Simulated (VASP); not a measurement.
A convergence study with VASP on InP (zinc blende): one setting is varied, all else stays as given below, so the limit is that of these other settings. The cell's lengths are 1 % over those of the tabulated start and one atom is moved, so it is off equilibrium.

```xyz
2
Lattice="0.0000 2.9644 2.9644 2.9644 0.0000 2.9644 2.9644 2.9644 0.0000" Properties=species:S:1:pos:R:3 pbc="T T T"
In     0.0000     0.0000     0.0000
P      1.5428     1.4822     1.4822
```

All values below come from PBE GGA, VASP's PBE PAW potentials (set 64) (plane waves; VASP). The tightest run used: 1000 eV cut-off, 9×9×9 Γ-centred mesh, Gaussian smearing of 0.050 eV, potentials In_d P.

The reference is ENCUT = 1000, which took about 4 core-minutes. The timings are rough (shared machines, no repeats); factors under 2 mean little.

Of the settings ENCUT = 150; ENCUT = 200; ENCUT = 250; ENCUT = 300; ENCUT = 350; ENCUT = 400; ENCUT = 450; ENCUT = 500; ENCUT = 550; ENCUT = 600; ENCUT = 650; ENCUT = 700; ENCUT = 750; ENCUT = 800; ENCUT = 850; ENCUT = 1000, which is the lowest that keeps the difference from the reference in E (eV/atom) within 0.002 from there on, and what does it cost?

ENCUT = 300; its cost over the reference is about 1/9.
| setting | difference in E (eV/atom) | cost over the reference |
|---|---|---|
| ENCUT = 150 | 2.0691 | about 1/20 |
| ENCUT = 200 | 0.0690 | about 1/10 |
| ENCUT = 250 | 0.0029 | about 1/9 |
| ENCUT = 300 | 0.0013 | about 1/9 |
| ENCUT = 350 | 0.0010 | about 1/5 |
| ENCUT = 400 | 0.0000 | about 1/5 |
| ENCUT = 450 | 0.0001 | about 1/4 |
| ENCUT = 500 | 0.0000 | about 1/4 |
| ENCUT = 550 | 0.0001 | about 1/4 |
| ENCUT = 600 | 0.0000 | about 1/2 |
| ENCUT = 650 | 0.0000 | about 1/2 |
| ENCUT = 700 | 0.0000 | about 1/2 |
| ENCUT = 750 | 0.0000 | within a factor of 2 |
| ENCUT = 800 | 0.0000 | within a factor of 2 |
| ENCUT = 850 | 0.0000 | within a factor of 2 |
| ENCUT = 1000 | 0.0000 | reference |

Left out are rungs that failed or repeat a setting and relaxations that didn't move; long series are thinned to 24 rows.

The compound is InP in the zinc blende structure. The cell was not relaxed at this level, it is distorted from the ideal structure.
